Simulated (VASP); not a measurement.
The cell holds one BP (zinc blende) (110) slab, with vacuum along c, ions free to move until forces fall under 0.03 eV/Å, no reconstruction beyond this cell, dipole correction on. Ionisation potential and electron affinity count from the cell's own band edges, surface states included.

```
CELL_PARAMETERS angstrom
      4.54626     0.00000     0.00000
      0.00000     3.21469     0.00000
      0.00000     0.00000    31.09414
ATOMIC_POSITIONS crystal
  P  0.24193 0.00000 0.73729
  P  0.25598 0.00000 0.62976
  P  0.76173 0.50000 0.68140
  P  0.25756 0.00000 0.52592
  P  0.75787 0.50000 0.57774
  P  0.25787 0.00000 0.42226
  P  0.75756 0.50000 0.47408
  P  0.26173 0.00000 0.31860
  P  0.75598 0.50000 0.37024
  P  0.74193 0.50000 0.26271
  B  0.44884 0.50000 0.72175
  B  0.00532 0.00000 0.68156
  B  0.50532 0.50000 0.62925
  B  0.00767 0.00000 0.57773
  B  0.50779 0.50000 0.52594
  B  0.00779 0.00000 0.47406
  B  0.50767 0.50000 0.42227
  B  0.00532 0.00000 0.37075
  B  0.50532 0.50000 0.31844
  B  0.94884 0.00000 0.27825
```

Level of theory: PBE GGA, VASP's PBE PAW potentials (set 64) (plane waves; VASP). Run with 450 eV cut-off, 5×6×1 Γ-centred mesh, Gaussian smearing of 0.050 eV, potentials P B.

Slab and bulk use different k-meshes, so the surface energy is good to a few per cent at best.

Question: Predict its surface energy, ionisation potential, electron affinity.

Answer: 
```
Property                  Value
--------------------  ---------
surface energy        1.95 J/m²
ionisation potential    5.48 eV
electron affinity       5.10 eV
```

The cell is a thin slab with vacuum, built from BP (zinc blende): (110) face.
